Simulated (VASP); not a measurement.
# K(110): what the settings do to the work function, part 2 of 4

How far does the level below the vacuum of K(110) depend on the numerical settings, and how far on the functional?

VASP 6.6.1, plane waves and PAW; the level of theory is named at each step.

So far, highest filled level below the vacuum (eV): step 2 (the base run) 2.37; step 3 (another mesh, mesh points along a 3, k-mesh 3×3×1) 2.35.

### Step 5. Another mesh, mesh points along a 9, k-mesh 9×9×1

Level of this step: PBE; plane waves and PAW (K_pv) (VASP).

The input, INCAR:

```
SYSTEM = K
PREC = Normal
ENCUT = 350
EDIFF = 1E-06
NELM = 120
ISMEAR = 1
SIGMA = 0.1
LREAL = .FALSE.
ALGO = Normal
GGA = PE
NBANDS = 31
LORBIT = 11
LWAVE = .FALSE.
LCHARG = .FALSE.
KPAR = 4
IDIPOL = 3
LDIPOL = .TRUE.
DIPOL = 0.5 0.5 0.5
LVHAR = .TRUE.
LVACPOTAV = .TRUE.
```

The input, POSCAR:

```
K
1.0
    3.6981684656     -2.6150000000      0.0000000000
    3.6981684656      2.6150000000      0.0000000000
    0.0000000000      0.0000000000     40.1890107936
K
7
Direct
    0.0000000000      0.0000000000      0.2239418145
    0.5000000000      0.5000000000      0.3159612097
    0.0000000000      0.0000000000      0.4079806048
    0.5000000000      0.5000000000      0.5000000000
    0.0000000000      0.0000000000      0.5920193952
    0.5000000000      0.5000000000      0.6840387903
    0.0000000000      0.0000000000      0.7760581855
```

The input, KPOINTS:

```
Automatic mesh
0
Gamma
9 9 1
0 0 0
```

PAW data sets: K_pv (PBE family, release 64).

The run is started by

```console
$ mpirun -np 4 vasp_std
```

What it wrote:

```text
[... set-up lines as in an earlier step ...]
 entering main loop
       N       E                     dE             d eps       ncg     rms          rms(c)
DAV:   1     0.106174502493E+03    0.10617E+03   -0.17123E+04  2150   0.833E+02
DAV:   2    -0.336292882523E+01   -0.10954E+03   -0.10439E+03  1760   0.170E+02
DAV:   3    -0.697953369122E+01   -0.36166E+01   -0.34684E+01  1930   0.253E+01
DAV:   4    -0.709373775045E+01   -0.11420E+00   -0.11356E+00  1947   0.409E+00
[...]
DAV:  21    -0.694213034766E+01   -0.60404E-05   -0.29069E-07  1034   0.153E-03    0.399E-04
DAV:  22    -0.694213135190E+01   -0.10042E-05   -0.63772E-08   992   0.807E-04    0.106E-04
DAV:  23    -0.694213169474E+01   -0.34284E-06   -0.14317E-08  1076   0.365E-04
 [... a notice as in an earlier step ...]

   1 F= -.69421317E+01 E0= -.69427087E+01  d E =0.173113E-02
```

Elapsed: 2.1 min, on 4 MPI ranks of AMD EPYC 7R43, shared host; peak memory 1.8 GiB.

OUTCAR, selected parts (step 5):

```text
  Total        0.2385621      0.1637125      0.2592070      0.0000000      0.0000000      0.0000000
  in kB        0.4917183      0.3374400      0.5342710      0.0000000      0.0000000      0.0000000
  external PRESSURE =       0.4544765 kB  Pullay stress =       0.0000000 kB

 POSITION                                       TOTAL-FORCE (eV/Angst)
 -----------------------------------------------------------------------------------
      0.00000      0.00000      9.00000        -0.000000      0.000000     -0.004893
      3.69817      0.00000     12.69817        -0.000000      0.000000     -0.009463
      0.00000      0.00000     16.39634         0.000000      0.000000     -0.001222
      3.69817      0.00000     20.09451        -0.000000     -0.000000      0.000000
      0.00000      0.00000     23.79267        -0.000000      0.000000      0.001222
      3.69817      0.00000     27.49084         0.000000      0.000000      0.009463
      0.00000      0.00000     31.18901        -0.000000      0.000000      0.004893
 -----------------------------------------------------------------------------------
    total drift:                                0.000000      0.000000      0.000000

  FREE ENERGIE OF THE ION-ELECTRON SYSTEM (eV)
  ---------------------------------------------------
  free  energy   TOTEN  =        -6.9421316947 eV

  energy  without entropy=       -6.9438628285  energy(sigma->0) =       -6.94270874

[... 1 part as in an earlier step ...]

[... 2 further parts left out ...]
[key lines of the parts left out:]
E-fermi :  -1.5460
```

Against the base run its depth below the vacuum changes by +0.00 eV and the energy by -6.8 meV an atom.

### Step 6. Side by side

Times are for 4 MPI ranks of AMD EPYC 7R43, shared host. The runs compared:

```csv
no.,mesh points along a,highest filled level below the vacuum (eV),energy at zero smearing (eV),time,memory (GiB)
1,3,2.349,-7.189,26 s,0.58
2,3,2.349,-7.189,28 s,0.6
3,9,2.376,-6.943,2.1 min,1.8
```

### Step 7. Another vacuum, vacuum width 5

Too little vacuum lets the faces of neighbouring images overlap, and too much only costs plane waves.

INCAR is that of step 5.

The input, POSCAR:

```
K
1.0
    3.6981684656     -2.6150000000      0.0000000000
    3.6981684656      2.6150000000      0.0000000000
    0.0000000000      0.0000000000     27.1890107936
K
7
Direct
    0.0000000000      0.0000000000      0.0919489134
    0.5000000000      0.5000000000      0.2279659423
    0.0000000000      0.0000000000      0.3639829711
    0.5000000000      0.5000000000      0.5000000000
    0.0000000000      0.0000000000      0.6360170289
    0.5000000000      0.5000000000      0.7720340577
    0.0000000000      0.0000000000      0.9080510866
```

The input, KPOINTS:

```
Automatic mesh
0
Gamma
6 6 1
0 0 0
```

The run is started by

```console
$ mpirun -np 4 vasp_std
```

What it wrote:

```text
[... set-up lines as in an earlier step ...]
 entering main loop
       N       E                     dE             d eps       ncg     rms          rms(c)
DAV:   1     0.132479658746E+03    0.13248E+03   -0.17302E+04  1006   0.892E+02
DAV:   2    -0.337075594352E+01   -0.13585E+03   -0.13063E+03   904   0.198E+02
DAV:   3    -0.697825176792E+01   -0.36075E+01   -0.34230E+01  1000   0.253E+01
DAV:   4    -0.705743857454E+01   -0.79187E-01   -0.78963E-01   947   0.319E+00
DAV:   5    -0.706123289634E+01   -0.37943E-02   -0.37929E-02  1085   0.468E-01    0.372E+00
DAV:   6    -0.724633123537E+01   -0.18510E+00   -0.23446E+00  1064   0.493E+00    0.255E+00
DAV:   7    -0.717918672896E+01    0.67145E-01   -0.40439E+00  1104   0.184E+00    0.231E+00
DAV:   8    -0.702714287414E+01    0.15204E+00   -0.59590E-01  1034   0.115E+00    0.403E-01
DAV:   9    -0.702173414354E+01    0.54087E-02   -0.22856E-02  1070   0.519E-01    0.165E-01
DAV:  10    -0.702142473060E+01    0.30941E-03   -0.40106E-03   963   0.328E-01    0.532E-02
DAV:  11    -0.702145374570E+01   -0.29015E-04   -0.14449E-03  1015   0.147E-01    0.339E-02
DAV:  12    -0.702146032403E+01   -0.65783E-05   -0.44987E-04  1056   0.665E-02    0.104E-02
DAV:  13    -0.702146273353E+01   -0.24095E-05   -0.54556E-05  1016   0.207E-02    0.387E-03
DAV:  14    -0.702146347355E+01   -0.74002E-06   -0.51062E-06   728   0.977E-03
 -----------------------------------------------------------------------------
|                                                                             |
|           W    W    AA    RRRRR   N    N  II  N    N   GGGG   !!!           |
|           W    W   A  A   R    R  NN   N  II  NN   N  G    G  !!!           |
|           W    W  A    A  R    R  N N  N  II  N N  N  G       !!!           |
|           W WW W  AAAAAA  RRRRR   N  N N  II  N  N N  G  GGG   !            |
|           WW  WW  A    A  R   R   N   NN  II  N   NN  G    G                |
|           W    W  A    A  R    R  N    N  II  N    N   GGGG   !!!           |
|                                                                             |
|     The minimum charge density times volume of the cell along the axis      |
|     of the dipole correction is larger 1E-1, which could mean that your     |
|     workfunction is not accurate as there is no field free region in        |
|     your cell. Please consider either increasing the size of your cell      |
|     along the dipole correction (vacuum dimension) or perhaps               |
|     increasing the precision of your calculation.                           |
|                                                                             |
 -----------------------------------------------------------------------------

 [... a notice as in an earlier step ...]

   1 F= -.70214635E+01 E0= -.70192441E+01  d E =-.665803E-02
 -----------------------------------------------------------------------------
|                                                                             |
|           W    W    AA    RRRRR   N    N  II  N    N   GGGG   !!!           |
|           W    W   A  A   R    R  NN   N  II  NN   N  G    G  !!!           |
|           W    W  A    A  R    R  N N  N  II  N N  N  G       !!!           |
|           W WW W  AAAAAA  RRRRR   N  N N  II  N  N N  G  GGG   !            |
|           WW  WW  A    A  R   R   N   NN  II  N   NN  G    G                |
|           W    W  A    A  R    R  N    N  II  N    N   GGGG   !!!           |
|                                                                             |
|     The minimum charge density times volume of the cell along the axis      |
|     of the dipole correction is larger 1E-1, which could mean that your     |
|     workfunction is not accurate as there is no field free region in        |
|     your cell. Please consider either increasing the size of your cell      |
|     along the dipole correction (vacuum dimension) or perhaps               |
|     increasing the precision of your calculation.                           |
|                                                                             |
 -----------------------------------------------------------------------------

 [... a notice as in an earlier step ...]
```

Elapsed: 38 s, on 4 MPI ranks; peak memory 1 GiB; 2.5 min of CPU time.

OUTCAR, selected parts (step 7):

```text
   ENCUT  =  350.0 eV  25.72 Ry    5.07 a.u.   6.91  6.91 41.47*2*pi/ulx,y,z

   NELECT =      49.0000    total number of electrons

 E-fermi :  -1.1805

 k-point     1 :       0.0000    0.0000    0.0000
  band No.  band energies     occupation
    ...
     24      -3.0542      2.00000
     25      -2.4994      2.00000
     26      -2.3544      2.00000
     27      -1.4526      2.00082
     28      -1.3525      2.03538
     29      -0.2087     -0.00000
     30      -0.0649     -0.00000
     31       1.0672      0.00000

  Total        0.5359167     -0.0183295     -0.0759058      0.0000000      0.0000000      0.0000000
  in kB        1.6327740     -0.0558445     -0.2312616      0.0000000      0.0000000      0.0000000
  external PRESSURE =       0.4485560 kB  Pullay stress =       0.0000000 kB

 POSITION                                       TOTAL-FORCE (eV/Angst)
 -----------------------------------------------------------------------------------
      0.00000      0.00000      2.50000         0.000000     -0.000000     -0.078638
      3.69817      0.00000      6.19817         0.000000     -0.000000      0.006403
      0.00000      0.00000      9.89634        -0.000000     -0.000000      0.000897
      3.69817      0.00000     13.59451        -0.000000      0.000000      0.000000
      0.00000      0.00000     17.29267        -0.000000     -0.000000     -0.000897
      3.69817      0.00000     20.99084         0.000000     -0.000000     -0.006403
      0.00000      0.00000     24.68901         0.000000     -0.000000      0.078638
 -----------------------------------------------------------------------------------
    total drift:                               -0.000000     -0.000000      0.000000

  FREE ENERGIE OF THE ION-ELECTRON SYSTEM (eV)
  ---------------------------------------------------
  free  energy   TOTEN  =        -7.0214634735 eV

  energy  without entropy=       -7.0148054414  energy(sigma->0) =       -7.01924413

[... 4 parts as in an earlier step ...]

[... 13 further parts left out ...]
```

Numbers from this step:

| Quantity | Value |
| --- | --- |
| electronic cycles | 14 |
| free energy (TOTEN) | -7.021 eV |
| energy at zero smearing | -7.019 eV |
| Fermi energy | -1.181 eV |

Force by atom:

```csv
atom,x (eV/Å),y (eV/Å),z (eV/Å),size
K1,0.0000,0.0000,-0.0786,0.0786
K2,0.0000,0.0000,0.0064,0.0064
K3,0.0000,0.0000,0.0009,0.0009
K4,0.0000,0.0000,0.0000,0.0000
K5,0.0000,0.0000,-0.0009,0.0009
K6,0.0000,0.0000,-0.0064,0.0064
K7,0.0000,0.0000,0.0786,0.0786
```

The program found no flat vacuum in this gap and printed no vacuum level, so no level below the vacuum can be given.

### Step 8. Another vacuum, vacuum width 8

INCAR is that of step 7.

The input, POSCAR:

```
K
1.0
    3.6981684656     -2.6150000000      0.0000000000
    3.6981684656      2.6150000000      0.0000000000
    0.0000000000      0.0000000000     30.1890107936
K
7
Direct
    0.0000000000      0.0000000000      0.1324985448
    0.5000000000      0.5000000000      0.2549990299
    0.0000000000      0.0000000000      0.3774995149
    0.5000000000      0.5000000000      0.5000000000
    0.0000000000      0.0000000000      0.6225004851
    0.5000000000      0.5000000000      0.7450009701
    0.0000000000      0.0000000000      0.8675014552
```

KPOINTS is that of step 7.

The run is started by

```console
$ mpirun -np 4 vasp_std
```

What it wrote:

```text
[... set-up lines as in an earlier step ...]
 entering main loop
       N       E                     dE             d eps       ncg     rms          rms(c)
DAV:   1     0.127671022721E+03    0.12767E+03   -0.17114E+04  1086   0.873E+02
DAV:   2    -0.314817986578E+01   -0.13082E+03   -0.12507E+03   897   0.191E+02
DAV:   3    -0.694890196091E+01   -0.38007E+01   -0.36878E+01  1000   0.255E+01
DAV:   4    -0.704588696115E+01   -0.96985E-01   -0.96660E-01   955   0.354E+00
[...]
DAV:  16    -0.690310699031E+01   -0.24003E-04   -0.55649E-05   662   0.141E-02    0.170E-03
DAV:  17    -0.690311033970E+01   -0.33494E-05   -0.75564E-06   689   0.573E-03    0.106E-03
DAV:  18    -0.690311097065E+01   -0.63095E-06   -0.17236E-06   673   0.266E-03
 [... a notice as in an earlier step ...]

 [... a notice as in an earlier step ...]

   1 F= -.69031110E+01 E0= -.69041499E+01  d E =0.311672E-02
 [... a notice as in an earlier step ...]

 [... a notice as in an earlier step ...]
```

It took 64 s on 4 MPI ranks; peak memory 1.1 GiB; 4.2 min of CPU time.

Parts of OUTCAR (step 8):

```text
  Total        0.3713431     -0.0004297      0.2948500      0.0000000      0.0000000      0.0000000
  in kB        1.0189401     -0.0011790      0.8090484      0.0000000      0.0000000      0.0000000
  external PRESSURE =       0.6089365 kB  Pullay stress =       0.0000000 kB

 POSITION                                       TOTAL-FORCE (eV/Angst)
 -----------------------------------------------------------------------------------
      0.00000      0.00000      4.00000         0.000000      0.000000     -0.031961
      3.69817      0.00000      7.69817         0.000000      0.000000      0.009618
      0.00000      0.00000     11.39634        -0.000000      0.000000     -0.004876
      3.69817      0.00000     15.09451         0.000000      0.000000      0.000000
      0.00000      0.00000     18.79267        -0.000000      0.000000      0.004876
      3.69817      0.00000     22.49084         0.000000      0.000000     -0.009618
      0.00000      0.00000     26.18901         0.000000      0.000000      0.031961
 -----------------------------------------------------------------------------------
    total drift:                               -0.000000     -0.000000      0.000000

  FREE ENERGIE OF THE ION-ELECTRON SYSTEM (eV)
  ---------------------------------------------------
  free  energy   TOTEN  =        -6.9031109706 eV

  energy  without entropy=       -6.9062276956  energy(sigma->0) =       -6.90414988

[... 1 part as in an earlier step ...]

[... 2 further parts left out ...]
[key lines of the parts left out:]
E-fermi :  -1.2717
```

The program found no flat vacuum in this gap and printed no vacuum level, so no level below the vacuum can be given.

### Step 9. Another vacuum, vacuum width 24

INCAR is that of step 8.

The input, POSCAR:

```
K
1.0
    3.6981684656     -2.6150000000      0.0000000000
    3.6981684656      2.6150000000      0.0000000000
    0.0000000000      0.0000000000     46.1890107936
K
7
Direct
    0.0000000000      0.0000000000      0.2598020567
    0.5000000000      0.5000000000      0.3398680378
    0.0000000000      0.0000000000      0.4199340189
    0.5000000000      0.5000000000      0.5000000000
    0.0000000000      0.0000000000      0.5800659811
    0.5000000000      0.5000000000      0.6601319622
    0.0000000000      0.0000000000      0.7401979433
```

KPOINTS is that of step 8.

The run is started by

```console
$ mpirun -np 4 vasp_std
```

What it wrote:

```text
[... set-up lines as in an earlier step ...]
 entering main loop
       N       E                     dE             d eps       ncg     rms          rms(c)
DAV:   1     0.992117418691E+02    0.99212E+02   -0.17146E+04  1134   0.815E+02
DAV:   2    -0.414047396690E+01   -0.10335E+03   -0.98385E+02   918   0.163E+02
DAV:   3    -0.696665095380E+01   -0.28262E+01   -0.27606E+01   993   0.249E+01
DAV:   4    -0.705392165883E+01   -0.87271E-01   -0.87143E-01  1025   0.396E+00
[...]
DAV:  22    -0.689552115962E+01   -0.19883E-05   -0.76639E-08   501   0.635E-04    0.289E-04
DAV:  23    -0.689552298841E+01   -0.18288E-05   -0.15088E-07   487   0.697E-04    0.121E-04
DAV:  24    -0.689552313714E+01   -0.14874E-06   -0.71041E-09   473   0.217E-04
 [... a notice as in an earlier step ...]

   1 F= -.68955231E+01 E0= -.68951270E+01  d E =-.118848E-02
```

Wall time 1.7 min (4 MPI ranks); peak memory 1.6 GiB; 6.6 min of CPU time.

From OUTCAR (step 9):

```text
  Total        0.3780240      0.0470085      0.3174145     -0.0000000      0.0000000      0.0000000
  in kB        0.6779583      0.0843062      0.5692595     -0.0000000      0.0000000      0.0000000
  external PRESSURE =       0.4438413 kB  Pullay stress =       0.0000000 kB

 POSITION                                       TOTAL-FORCE (eV/Angst)
 -----------------------------------------------------------------------------------
      0.00000      0.00000     12.00000         0.000000      0.000000     -0.018868
      3.69817      0.00000     15.69817        -0.000000      0.000000      0.010201
      0.00000      0.00000     19.39634        -0.000000      0.000000     -0.007069
      3.69817      0.00000     23.09451         0.000000      0.000000     -0.000000
      0.00000      0.00000     26.79267         0.000000      0.000000      0.007069
      3.69817      0.00000     30.49084        -0.000000      0.000000     -0.010201
      0.00000      0.00000     34.18901        -0.000000      0.000000      0.018868
 -----------------------------------------------------------------------------------
    total drift:                                0.000000     -0.000000      0.000000

  FREE ENERGIE OF THE ION-ELECTRON SYSTEM (eV)
  ---------------------------------------------------
  free  energy   TOTEN  =        -6.8955231371 eV

  energy  without entropy=       -6.8943346556  energy(sigma->0) =       -6.89512698

[... 1 part as in an earlier step ...]

[... 2 further parts left out ...]
[key lines of the parts left out:]
E-fermi :  -1.6443
```

Against the base run its depth below the vacuum changes by +0.00 eV and the energy by -0.0 meV an atom.

### Step 10. The series together

Times are for 4 MPI ranks of AMD EPYC 7R43, shared host. The series side by side:

```csv
no.,vacuum width,electronic cycles,free energy (TOTEN) (eV),pressure (GPa),time,memory (GiB)
1,5,14,-7.021,0.04486,38 s,1.0
2,8,18,-6.903,0.06089,64 s,1.1
3,24,24,-6.896,0.04438,1.7 min,1.6
```

[end of part 2 of 4]

[Lines on the potential files, build, host, timing and source positions are cut from VASP's logs without a mark.]

[Logs are printed without paths, hosts, clocks, repeated set-up lines and the standing remarks that a program may print on its own settings, such as how far it seeks lower states.]

[Hosts, paths, dates, database ids (printed as entryN), source tags and the programs' standing remarks are cut or masked in the printed files.]

[Runs that stopped without an error message from VASP are left out.]

[In band tables of VASP the shares of atoms and orbitals are scaled to a sum of 1 inside the atoms' spheres.]
